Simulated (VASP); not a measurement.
All values below come from PBEsol GGA, VASP's PBE PAW potentials (set 64) (plane waves; VASP 6.6.1).

VASP ran on this input.

POSCAR:
```
ZrO2
1
    0.0000000000     2.4227841716     2.4227841716
    2.4227841716     0.0000000000     2.4227841716
    2.4227841716     2.4227841716    -0.0000000000
Zr O
1 2
Direct
  1.0000000000   0.0000000000   1.0000000000
  0.2500000000   0.2500000000   0.2500000000
  0.7500000000   0.7500000000   0.7500000000
```

INCAR:
```
! general
SYSTEM  = ZrO2
PREC    = Accurate
ENCUT   = 620   ! plane-wave cut-off (eV)
LREAL   = .False.   ! projection in real space or not
LASPH   = .True.   ! aspherical one-centre terms

! electronic loop
EDIFF   = 1E-6
NELM    = 100
ALGO    = Normal
LMAXMIX = 4

! smearing
ISMEAR  = 0
SIGMA   = 0.05   ! width (eV)

! functional
GGA     = PS   ! PBEsol

! ions
IBRION  = 2   ! conjugate gradients
NSW     = 40   ! most ionic steps
ISIF    = 3   ! ions, shape and volume
EDIFFG  = -0.02   ! ionic stop
PSTRESS = 450   ! kbar

! output
LWAVE   = .False.
LCHARG  = .False.
```

KPOINTS:
```
Automatic mesh
0
Gamma
8 8 8
0 0 0
```

POTCAR, in this order: Zr_sv O (PBE.64 set). Program: vasp_std.

Task: Predict the energy per atom (σ→0), band gap (on the k-mesh).

Result: 
```yaml
energy per atom (σ→0): -9.804 eV/atom
band gap (on the k-mesh): 3.65 eV
```

### OSZICAR
```
...
DAV:   8    -0.294129876984E+02    0.21612E-01   -0.13117E-01  1184   0.392E+00    0.447E-01
DAV:   9    -0.294106226900E+02    0.23650E-02   -0.25105E-02  1104   0.109E+00    0.264E-01
DAV:  10    -0.294108282575E+02   -0.20557E-03   -0.50231E-03  1000   0.731E-01    0.189E-01
DAV:  11    -0.294107823040E+02    0.45954E-04   -0.10419E-03  1144   0.311E-01    0.123E-01
DAV:  12    -0.294107614428E+02    0.20861E-04   -0.87448E-05  1040   0.854E-02    0.115E-02
DAV:  13    -0.294107610796E+02    0.36314E-06   -0.10450E-05  1208   0.265E-02    0.154E-03
DAV:  14    -0.294107612688E+02   -0.18915E-06   -0.78157E-07   648   0.732E-03
   1 F= -.21422061E+02 E0= -.21422061E+02  d E =-.214221E+02
```

The compound is ZrO2 in the fluorite structure, the high-temperature cubic form, which is unstable at 0 K and ambient pressure, where the monoclinic form is the stable one. It was relaxed first under an external pressure of 45 GPa, which this run keeps. F and E0 in the last line of OSZICAR are therefore enthalpies, with the pressure–volume term included; the energy per atom leaves it out.
